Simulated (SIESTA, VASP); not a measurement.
An input for SIESTA (GGA PBE, numerical atomic orbitals DZP, PseudoDojo PBE standard norm-conserving potentials (rewritten from UPF to PSML)):

```
# files in the folder: Hf.psml S.psml (PseudoDojo PBE standard)
SystemName  HfS2
SystemLabel HfS2

NumberOfAtoms                3
NumberOfSpecies              2
%block ChemicalSpeciesLabel
  1 72 Hf
  2 16 S
%endblock ChemicalSpeciesLabel
LatticeConstant              1.0 Ang
%block LatticeVectors
     1.785815000   -3.093122000    0.000000000
     1.785815000    3.093122000    0.000000000
     0.000000000    0.000000000    5.755932000
%endblock LatticeVectors
AtomicCoordinatesFormat      Ang
%block AtomicCoordinatesAndAtomicSpecies
     0.000000000    0.000000000    0.000000000  1
     1.785815000    1.031040687    1.438983000  2
     1.785815000   -1.031040687    4.316949000  2
%endblock AtomicCoordinatesAndAtomicSpecies

XC.functional                GGA
XC.authors                   PBE
PAO.BasisSize                DZP
PAO.EnergyShift              0.01 Ry
MeshCutoff                   400 Ry
%block kgrid.MonkhorstPack
    8   0   0  0.0
    0   8   0  0.0
    0   0   5  0.0
%endblock kgrid.MonkhorstPack
OccupationFunction           FD
ElectronicTemperature        116.05 K

MaxSCFIterations             150
SCF.Mixer.Method             Pulay
SCF.Mixer.Weight             0.1
SCF.Mixer.History            8
SCF.DM.Tolerance             1.0E-05
Diag.ParallelOverK           true
WriteForces                  true
Charge.Mulliken              end
```

Task: Translate it to VASP.

Result: One set of files that does it:

### INCAR
```
! general
SYSTEM =HfS2
PREC   =Accurate
ENCUT  =300
LREAL  =.FALSE.
LASPH  =.TRUE.

! electronic loop
EDIFF  =1E-6
NELM   =100
ALGO   =Normal
LMAXMIX=6

! smearing
ISMEAR =-1
SIGMA  =0.01

! functional
GGA    =PE

! ions
ISIF   =2

! output
LWAVE  =.FALSE.
LCHARG =.FALSE.
```

POSCAR:
```
HfS2
1
    1.7858150000    -3.0931220000     0.0000000000
    1.7858150000     3.0931220000     0.0000000000
    0.0000000000     0.0000000000     5.7559320000
Hf S
1 2
Direct
  0.0000000000   0.0000000000   0.0000000000
  0.3333330000   0.6666670000   0.2500000000
  0.6666670000   0.3333330000   0.7500000000
```

File KPOINTS:
```
Automatic mesh
0
G
 8 8 5
0 0 0
```

POTCAR, in this order: Hf_pv S (PBE.64 set). Program: vasp_std.

Both inputs were run and reached self-consistency, which says nothing on mesh or cut-off. Potentials, basis and cut-offs are each code's own, so they don't translate, and total energies aren't comparable.

The structure is a typed HfS2 crystal (P-3m1). The cell was not relaxed at this level, and its volume differs by -5.9 % from the start's.
